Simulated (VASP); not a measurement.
Here is the system:

```
C
1.0
    2.13090    -1.23036    -0.00411
    2.13090     1.23036    -0.00411
   -1.38814     0.00000     3.59236
C
2
Direct
  0.83333   0.83333   0.99999
  0.16667   0.16667   0.00001
```

All values below come from PBEsol GGA, VASP's PBE PAW potentials (set 64) (plane waves; VASP 6.6.1). Run with 650 eV cut-off, 11×11×7 Γ-centred mesh, Gaussian smearing of 0.050 eV, potentials C.

Tensors are in the Cartesian frame of the cell as typed.

### Question
Give the elastic stiffness tensor with the ions relaxed (GPa, in the frame of the cell).

### Answer

```csv
,xx,yy,zz,yz,xz,xy
xx,995,180,-1.6,0.0,-1.9,0.0
yy,180,995,-1.1,0.0,-0.3,0.0
zz,-1.6,-1.1,10.4,0.0,-0.2,0.0
yz,0.0,0.0,0.0,2.8,0.0,-0.8
xz,-1.9,-0.3,-0.2,0.0,2.6,0.0
xy,0.0,0.0,0.0,-0.8,0.0,407
```

### Question
What does the run give for the Hill bulk modulus, Hill shear modulus, Young's modulus, Poisson's ratio?

### Answer

| Property | Result |
|---|---|
| Hill bulk modulus | 136 GPa |
| Hill shear modulus | 105 GPa |
| Young's modulus | 250 GPa |
| Poisson's ratio | 0.193 |

The Hill values are midpoints between very distant bounds (bulk modulus: Voigt 262 GPa, Reuss 10 GPa), so they don't describe a real polycrystal well.

The structure is a form of graphite (C2/m), with its layers normal to z, from a computed database; how it stands against other phases isn't given here. It was relaxed first, though a stress of about 0.25 GPa remains along z. PBEsol lacks long-range dispersion, which holds the layers together, so the interlayer spacing and the small constants that involve z aren't reliable. The stiffness within the layers comes from covalent bonds and depends far less on this.
